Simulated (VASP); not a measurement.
Computed with LDA (Ceperley-Alder, Perdew-Zunger), VASP's LDA PAW potentials (set 64) (plane waves; VASP).

A VASP calculation is set up with these files.

### INCAR
```
SYSTEM=Mg3Sb2
PREC=Accurate; ENCUT=500; LREAL=.FALSE.
LASPH=.TRUE.
EDIFF=1E-6; NELM=100; ALGO=Normal
LMAXMIX=4
ISMEAR=0; SIGMA=0.05
IBRION=2; NSW=40; ISIF=3
EDIFFG=-0.02; PSTRESS=100
LWAVE=.FALSE.; LCHARG=.FALSE.
```

**POSCAR**
```
Mg3Sb2
1
    2.1883740546    -3.7903752918    -0.0000000000
    2.1883740546     3.7903752918     0.0000000000
    0.0000000000    -0.0000000000     6.9004397801
Mg Sb
3 2
Direct
  0.0000000000   0.0000000000   0.0000000000
  0.3333330000   0.6666670000   0.6310683535
  0.6666670000   0.3333330000   0.3689316465
  0.3333330000   0.6666670000   0.2198528727
  0.6666670000   0.3333330000   0.7801471273
```

### KPOINTS
```
kpoints
0
gamma
 6 6 4
```

POTCAR, in this order: Mg Sb (LDA.64 set). Program: vasp_std.

Output

**OSZICAR**
```
       N       E                     dE             d eps       ncg     rms          rms(c)
DAV:   1     0.547240322026E+02    0.54724E+02   -0.52817E+03   576   0.993E+02
DAV:   2    -0.130540290294E+02   -0.67778E+02   -0.62392E+02   756   0.150E+02
DAV:   3    -0.175025965494E+02   -0.44486E+01   -0.42562E+01   732   0.405E+01
DAV:   4    -0.175805286181E+02   -0.77932E-01   -0.77852E-01   688   0.581E+00
DAV:   5    -0.175816631108E+02   -0.11345E-02   -0.11343E-02   700   0.860E-01    0.495E+00
DAV:   6    -0.170608411133E+02    0.52082E+00   -0.67760E-01   604   0.391E+00    0.304E+00
DAV:   7    -0.169400450324E+02    0.12080E+00   -0.45951E-01   692   0.327E+00    0.107E+00
DAV:   8    -0.169348555197E+02    0.51895E-02   -0.26063E-02   644   0.991E-01    0.559E-02
DAV:   9    -0.169346960429E+02    0.15948E-03   -0.14059E-03   680   0.256E-01    0.297E-02
DAV:  10    -0.169346928016E+02    0.32412E-05   -0.10240E-04   676   0.670E-02    0.106E-02
DAV:  11    -0.169346951941E+02   -0.23924E-05   -0.89915E-06   672   0.185E-02    0.688E-03
DAV:  12    -0.169346943603E+02    0.83375E-06   -0.34304E-06   652   0.973E-03
   1 F= -.97897319E+01 E0= -.97894646E+01  d E =-.978973E+01
       N       E                     dE             d eps       ncg     rms          rms(c)
DAV:   1    -0.165569418611E+02    0.37775E+00   -0.53705E+00   644   0.126E+01    0.220E+00
DAV:   2    -0.163359188986E+02    0.22102E+00   -0.34615E-01   648   0.350E+00    0.127E+00
DAV:   3    -0.162754948901E+02    0.60424E-01   -0.20042E-01   632   0.215E+00    0.372E-01
DAV:   4    -0.162739105981E+02    0.15843E-02   -0.44160E-03   652   0.506E-01    0.359E-01
DAV:   5    -0.162723784742E+02    0.15321E-02   -0.66086E-04   668   0.176E-01    0.395E-02
DAV:   6    -0.162723558602E+02    0.22614E-04   -0.79932E-05   644   0.531E-02    0.217E-02
DAV:   7    -0.162723553916E+02    0.46862E-06   -0.32677E-06   636   0.122E-02
   2 F= -.98483616E+01 E0= -.98481657E+01  d E =-.586297E-01
       N       E                     dE             d eps       ncg     rms          rms(c)
DAV:   1    -0.166616318167E+02   -0.38928E+00   -0.85795E-01   640   0.489E+00    0.871E-01
DAV:   2    -0.166248578433E+02    0.36774E-01   -0.63264E-02   612   0.148E+00    0.508E-01
DAV:   3    -0.166155401393E+02    0.93177E-02   -0.29575E-02   620   0.825E-01    0.116E-01
DAV:   4    -0.166152216391E+02    0.31850E-03   -0.59191E-04   684   0.188E-01    0.122E-01
DAV:   5    -0.166149801477E+02    0.24149E-03   -0.10247E-04   648   0.687E-02    0.110E-02
DAV:   6    -0.166149781334E+02    0.20143E-05   -0.79185E-06   672   0.177E-02    0.416E-03
DAV:   7    -0.166149780885E+02    0.44871E-07   -0.22681E-07   356   0.353E-03
   3 F= -.99060354E+01 E0= -.99058394E+01  d E =-.116304E+00
       N       E                     dE             d eps       ncg     rms          rms(c)
DAV:   1    -0.166064517130E+02    0.85264E-02   -0.75147E-04   636   0.146E-01    0.256E-02
DAV:   2    -0.166064204140E+02    0.31299E-04   -0.52123E-05   632   0.426E-02    0.152E-02
DAV:   3    -0.166064119818E+02    0.84322E-05   -0.28561E-05   612   0.255E-02    0.389E-03
DAV:   4    -0.166064117367E+02    0.24516E-06   -0.58465E-07   320   0.600E-03
   4 F= -.99060036E+01 E0= -.99058076E+01  d E =-.116272E+00
       N       E                     dE             d eps       ncg     rms          rms(c)
DAV:   1    -0.166033657282E+02    0.30463E-02   -0.46299E-02   612   0.144E+00    0.545E-02
DAV:   2    -0.166034087961E+02   -0.43068E-04   -0.18543E-03   668   0.288E-01    0.296E-02
DAV:   3    -0.166033543900E+02    0.54406E-04   -0.10277E-04   664   0.632E-02    0.986E-03
DAV:   4    -0.166033495312E+02    0.48588E-05   -0.18316E-05   688   0.255E-02    0.493E-03
DAV:   5    -0.166033494067E+02    0.12451E-06   -0.81019E-07   340   0.630E-03
   5 F= -.99086275E+01 E0= -.99084316E+01  d E =-.262396E-02
       N       E                     dE             d eps       ncg     rms          rms(c)
DAV:   1    -0.165946865999E+02    0.86629E-02   -0.14107E-01   612   0.251E+00    0.936E-02
DAV:   2    -0.165948270610E+02   -0.14046E-03   -0.56218E-03   668   0.503E-01    0.516E-02
DAV:   3    -0.165946626482E+02    0.16441E-03   -0.31322E-04   672   0.110E-01    0.167E-02
DAV:   4    -0.165946490946E+02    0.13554E-04   -0.53269E-05   688   0.438E-02    0.903E-03
DAV:   5    -0.165946487514E+02    0.34321E-06   -0.25242E-06   560   0.106E-02
   6 F= -.99099191E+01 E0= -.99097232E+01  d E =-.391554E-02
       N       E                     dE             d eps       ncg     rms          rms(c)
DAV:   1    -0.165966523509E+02   -0.20033E-02   -0.51835E-03   608   0.481E-01    0.184E-02
DAV:   2    -0.165966574752E+02   -0.51243E-05   -0.20429E-04   668   0.958E-02    0.101E-02
DAV:   3    -0.165966514332E+02    0.60419E-05   -0.11018E-05   672   0.207E-02    0.336E-03
DAV:   4    -0.165966508263E+02    0.60692E-06   -0.18427E-06   380   0.858E-03
   7 F= -.99099953E+01 E0= -.99097994E+01  d E =-.399176E-02
       N       E                     dE             d eps       ncg     rms          rms(c)
DAV:   1    -0.166151721763E+02   -0.18521E-01   -0.43866E-03   668   0.371E-01    0.557E-02
DAV:   2    -0.166150154951E+02    0.15668E-03   -0.31818E-04   648   0.112E-01    0.347E-02
DAV:   3    -0.166149737439E+02    0.41751E-04   -0.13806E-04   656   0.571E-02    0.765E-03
DAV:   4    -0.166149719434E+02    0.18004E-05   -0.36710E-06   640   0.145E-02    0.777E-03
DAV:   5    -0.166149708575E+02    0.10860E-05   -0.86094E-07   344   0.599E-03    0.100E-03
DAV:   6    -0.166149708396E+02    0.17876E-07   -0.17694E-07   312   0.323E-03
   8 F= -.99100288E+01 E0= -.99098329E+01  d E =-.335075E-04
```

### OUTCAR
```
------------------------ aborting loop because EDIFF is reached ----------------------------------------
  FORCE on cell =-STRESS in cart. coord.  units (eV):
  Direction    XX          YY          ZZ          XY          YZ          ZX
  --------------------------------------------------------------------------------------
  Total        6.6111202      6.6111216      6.6290485      0.0000000     -0.0000000     -0.0000000
  in kB       98.6007074     98.6007271     98.8680959      0.0000000     -0.0000000     -0.0000000
  external PRESSURE =      -1.3101565 kB  Pullay stress =     100.0000000 kB
  volume of cell :      107.43
      direct lattice vectors                 reciprocal lattice vectors
     2.147208071 -3.719073846  0.000000000     0.232860526 -0.134442074 -0.000000000
     2.147208071  3.719073846  0.000000000     0.232860526  0.134442074  0.000000000
    -0.000000000 -0.000000000  6.726152032    -0.000000000  0.000000000  0.148673416
 POSITION                                       TOTAL-FORCE (eV/Angst)
 -----------------------------------------------------------------------------------
      2.14721      3.71907      6.72615         0.000000      0.000000      0.000000
      2.14721      1.23969      4.24100         0.000000      0.000000     -0.009277
      2.14721     -1.23969      2.48515         0.000000     -0.000000      0.009277
      2.14721      1.23969      1.45889        -0.000000     -0.000000      0.003105
      2.14721     -1.23969      5.26726        -0.000000      0.000000     -0.003105
 -----------------------------------------------------------------------------------
    total drift:                               -0.000000     -0.000000     -0.000000
  FREE ENERGIE OF THE ION-ELECTRON SYSTEM (eV)
  ---------------------------------------------------
  free  energy   TOTEN  =       -16.6149708396 eV

  energy  without entropy=      -16.6145790390  energy(sigma->0) =      -16.61477494
  enthalpy is  TOTEN    =        -9.9100288390 eV   P V=        6.7049420006

 reached required accuracy - stopping structural energy minimisation
```
(Selected blocks of OUTCAR.)

### CONTCAR
```
Mg3Sb2
   1.00000000000000
     2.1472080707768870   -3.7190738460371455    0.0000000000000000
     2.1472080707768870    3.7190738460371455    0.0000000000000000
    -0.0000000000000000   -0.0000000000000000    6.7261520317748884
  Mg              Sb
     3     2
Direct
     0.0000000000000000    1.0000000000000000    1.0000000000000000
     0.3333330000000032    0.6666669999999968    0.6305241564467151
     0.6666669999999968    0.3333330000000032    0.3694758435532848
     0.3333330000000032    0.6666669999999968    0.2168988368062724
     0.6666669999999968    0.3333330000000032    0.7831011631937277
```

Energy and stress use the plane-wave basis of the starting cell.

The compound is Mg3Sb2 in the a-la2o3 structure. This run relaxes it under an external pressure of 10 GPa. Symmetry was kept, so distortions that lower it aren't found.
